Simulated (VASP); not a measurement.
Level of theory: PBE GGA, VASP's PBE PAW potentials (set 64) (plane waves; VASP).

VASP input:

**POSCAR**
```
VN
1
    0.0000000000     2.0600441782     2.0600441782
    2.0600441782    -0.0000000000     2.0600441782
    2.0600441782     2.0600441782    -0.0000000000
V N
1 1
Direct
  0.0000000000   0.0000000000   0.0000000000
  0.5000000000   0.5000000000   0.5000000000
```

### INCAR
```
ALGO  =  Normal
EDIFF  =  1E-7
ENCUT  =  520
GGA  =  PE
ISIF  =  2
ISMEAR  =  -5
LASPH  =  T
LCHARG  =  T
LMAXMIX  =  4
LORBIT  =  11
LREAL  =  F
LWAVE  =  F
NEDOS  =  601
NELM  =  100
PREC  =  Accurate
SYSTEM  =  VN
```

### KPOINTS
```
Automatic mesh
0
G
17 17 17
```

POTCAR, in this order: V_sv N (PBE.64 set). Program: vasp_std.

### Question
What does the run give for the energy per atom (σ→0), band gap (on the k-mesh)?

### Answer

```
Property                                                     Value
------------------------  ----------------------------------------
energy per atom (σ→0)                           -931.2 kJ/mol-atom
band gap (on the k-mesh)  none (metal, semimetal or under 0.01 eV)
```

OSZICAR:
```
...
DAV:  10    -0.193016669231E+02    0.93757E-03   -0.53826E-03  4750   0.947E-01    0.318E-01
DAV:  11    -0.193014297854E+02    0.23714E-03   -0.19181E-03  4340   0.588E-01    0.139E-01
DAV:  12    -0.193014048953E+02    0.24890E-04   -0.42118E-04  4335   0.282E-01    0.561E-02
DAV:  13    -0.193013970068E+02    0.78885E-05   -0.43516E-05  4320   0.980E-02    0.466E-03
DAV:  14    -0.193013973944E+02   -0.38760E-06   -0.89761E-07  4717   0.112E-02    0.186E-03
DAV:  15    -0.193013972182E+02    0.17618E-06   -0.26981E-07  3138   0.794E-03    0.130E-03
DAV:  16    -0.193013971859E+02    0.32278E-07   -0.21164E-08  2145   0.186E-03
   1 F= -.19301397E+02 E0= -.19301397E+02  d E =0.000000E+00
```

The compound is VN in the rock salt structure, which distorts at low temperature. It was relaxed first. The run is not spin-polarised, so no magnetic state was tried. VASP warned that the highest band is occupied, so more bands are needed.
